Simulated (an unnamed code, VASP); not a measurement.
# CoCl3 in two plane-wave programs, part 2 of 2

Wanted: the spread between two codes on one cell, functional and k mesh. Of the first pair: The structure shown is the start of the unnamed-code relaxation below; VASP solves that cell, so the two are compared at the walk's first step.

VASP 6.6.1 and the unnamed code.

So far: The structure; the unnamed code: relaxation, PBEsol; VASP: single point, PBEsol, start cell, pair 1.

### Step 4. Differences

Known differences besides the potentials themselves: the unnamed code cuts the interaction across the vacuum, VASP repeats the sheet with a dipole correction (LDIPOL); the data sets hold 76 valence electrons in the unnamed code (on its default PAW (the set named soft_2) files) and 60 in VASP; the cutoff is 420 eV in the unnamed code and 520 eV in VASP; the unnamed code makes its cores anew for this functional, VASP keeps those of its PBE data sets. Total energies have different zeros and are not compared.

Forces (eV/Å; atoms numbered as in POSCAR):

| atom | unnamed code x, y, z | VASP x, y, z |
| --- | --- | --- |
| Co1 | 0.000, 0.000, 0.000 | 0.000, 0.000, 0.000 |
| Co2 | 0.000, 0.000, 0.000 | 0.000, 0.000, 0.000 |
| Cl3 | 0.818, 0.000, -1.515 | 0.817, 0.000, -1.511 |
| Cl4 | -0.409, 0.708, -1.515 | -0.408, 0.707, -1.511 |
| Cl5 | -0.409, -0.708, -1.515 | -0.408, -0.707, -1.511 |
| Cl6 | -0.818, 0.000, 1.515 | -0.817, 0.000, 1.511 |
| Cl7 | 0.409, -0.708, 1.515 | 0.408, -0.707, 1.511 |
| Cl8 | 0.409, 0.708, 1.515 | 0.408, 0.707, 1.511 |

The forces differ by 2.3 meV/Å r.m.s., which is 0.3 % of the r.m.s. force of 0.859 eV/Å (both taken over all components). Where the cell holds vacuum, a pressure given here is an average over it and none of the material.

### Step 5. The unnamed code: relaxation, PBEsol

This run makes the geometry at which the two programs are then compared.

The structure compared here is the end of the unnamed-code relaxation.

This is the run of step 2 again, met here at its other cell.

### Step 6. VASP: single point, PBEsol, relaxed cell, pair 2

The same cell, functional, mesh and smearing now go to VASP, with its own data sets.

INCAR

```
SYSTEM = CoCl3
PREC = Accurate
ENCUT = 520
EDIFF = 1E-06
NELM = 120
ISMEAR = -1
SIGMA = 0.02
LREAL = .FALSE.
ALGO = Normal
GGA = PS
NBANDS = 38
LASPH = .TRUE.
LORBIT = 11
LWAVE = .FALSE.
LCHARG = .FALSE.
ISIF = 2
LDIPOL = .TRUE.
IDIPOL = 3
DIPOL = 0.5 0.5 0.32
LVHAR = .TRUE.
GGA_COMPAT = .FALSE.
EFERMI = MIDGAP
NELMDL = -8
KPAR = 2
```

POSCAR

```
CoCl3
1.0
    5.6909539850      0.0000000000      0.0000000000
   -2.8454769925      4.9285107228      0.0000000000
    0.0000000000      0.0000000000     29.2991999987
Co Cl
2 6
Direct
    0.3333333333      0.6666666667      0.3199677807
    0.6666666667      0.3333333333      0.3199677807
    0.3572419695      0.0000000000      0.3624162738
    0.0000000000      0.3572419695      0.3624162738
    0.6427580305      0.6427580305      0.3624162738
    0.6427580305      0.0000000000      0.2775192876
    0.0000000000      0.6427580305      0.2775192876
    0.3572419695      0.3572419695      0.2775192876
```

KPOINTS

```
Automatic mesh
0
Gamma
6 6 1
0 0 0
```

Potentials, in the order of the species: Co and Cl (PBE family, release 64).

On the command line:

```
> mpirun -np 2 vasp_std
```

Numbers of over 12 decimals in the logs are rounded to 6 here.

The log of the run:

```text
[banner, memory and clock lines left out]
running    2 mpi-ranks, on    1 nodes
[...]
[... a notice as in an earlier step ...]

 LDA part: xc-table for (Slater+PW92), standard interpolation
 POSCAR, INCAR and KPOINTS ok, starting setup
[...]
entering main loop
       N       E                     dE             d eps       ncg     rms          rms(c)
DAV:   1     0.570168186185E+03    0.57017E+03   -0.19400E+04   532   0.114E+03
DAV:   2     0.994115288024E+02   -0.47076E+03   -0.44994E+03   752   0.262E+02
DAV:   3    -0.310850199400E+02   -0.13050E+03   -0.12793E+03   640   0.139E+02
DAV:   4    -0.375413926981E+02   -0.64564E+01   -0.64183E+01   568   0.417E+01
[...]
DAV:  26    -0.326528293557E+02   -0.29246E-05   -0.37186E-08   326   0.135E-03    0.435E-04
DAV:  27    -0.326528304648E+02   -0.11090E-05    0.60074E-09   338   0.773E-04    0.257E-04
DAV:  28    -0.326528311575E+02   -0.69277E-06    0.19312E-08   344   0.840E-04
   1 F= -.32652831E+02 E0= -.32652831E+02  d E =-.258515E-12
```

OUTCAR, selected parts (step 6):

```text
  Total       -0.1852733     -0.1852733     -0.1482537      0.0000000      0.0000000      0.0000000
  in kB       -0.3612158     -0.3612158     -0.2890411      0.0000000      0.0000000      0.0000000
  external PRESSURE =      -0.3371576 kB  Pullay stress =       0.0000000 kB

 POSITION                                       TOTAL-FORCE (eV/Angst)
 -----------------------------------------------------------------------------------
     -0.00000      3.28567      9.37480        -0.000000      0.000000      0.000000
      2.84548      1.64284      9.37480         0.000000     -0.000000      0.000000
      2.03305      0.00000     10.61851         0.010764      0.000000     -0.010737
     -1.01652      1.76067     10.61851        -0.005382      0.009322     -0.010737
      1.82895      3.16784     10.61851        -0.005382     -0.009322     -0.010737
      3.65791      0.00000      8.13109        -0.010764     -0.000000      0.010737
     -1.82895      3.16784      8.13109         0.005382     -0.009322      0.010737
      1.01652      1.76067      8.13109         0.005382      0.009322      0.010737
 -----------------------------------------------------------------------------------
    total drift:                               -0.000000     -0.000000      0.000411

  FREE ENERGIE OF THE ION-ELECTRON SYSTEM (eV)
  ---------------------------------------------------
  free  energy   TOTEN  =       -32.6528311575 eV

  energy  without entropy=      -32.6528311575  energy(sigma->0) =      -32.65283116

[... 1 part as in an earlier step ...]

[... 2 further parts left out ...]
[key lines of the parts left out:]
E-fermi :  -4.0476
```

### Step 7. Comparison

What differs besides the data sets and the points named for the pairs above, as far as they apply: the data sets hold 76 valence electrons in the unnamed code (on its default PAW (the set named soft_2) files) and 60 in VASP. Total energies have different zeros and are not compared.

The two programs side by side:

| quantity | unnamed code | VASP | difference |
| --- | --- | --- | --- |
| gap on the k mesh (eV) | 1.150 | 1.144 | +0.006 |

The largest component of a force difference here is 10 meV/Å. A gap on the mesh is an upper bound, since the band edges may lie between its points. Where the cell holds vacuum, a pressure given here is an average over it and none of the material.

### Step 8. Outcome

```
r.m.s. force difference (single point, PBEsol, start cell, pair 1)           : 0.27 % of the r.m.s. force
difference in gap on the k mesh (single point, PBEsol, relaxed cell, pair 2) : 0.0056 eV
r.m.s. force difference (single point, PBEsol, relaxed cell, pair 2)         : 6.1 meV/Å
```

The r.m.s. force difference is 6.1 meV/Å (single point, PBEsol, relaxed cell, pair 2), within the 12 meV/Å picked in this series as the mark of a large difference. The data sets hold unlike numbers of valence electrons (76 in the unnamed code and 60 in VASP), so part of the differences may come from the potentials. How closely two codes agree says nothing of how well the functional describes the real material.

[Lines on the potential files, build, host, timing and source positions are cut from VASP's logs without a mark.]

[Logs are printed without paths, hosts, clocks, repeated set-up lines and the standing remarks that a program may print on its own settings, such as how far it seeks lower states.]

[Hosts, paths, dates, database ids (printed as entryN), source tags and the programs' standing remarks are cut or masked in the printed files.]

[VASP runs that did not converge can be left out without a line of their own.]
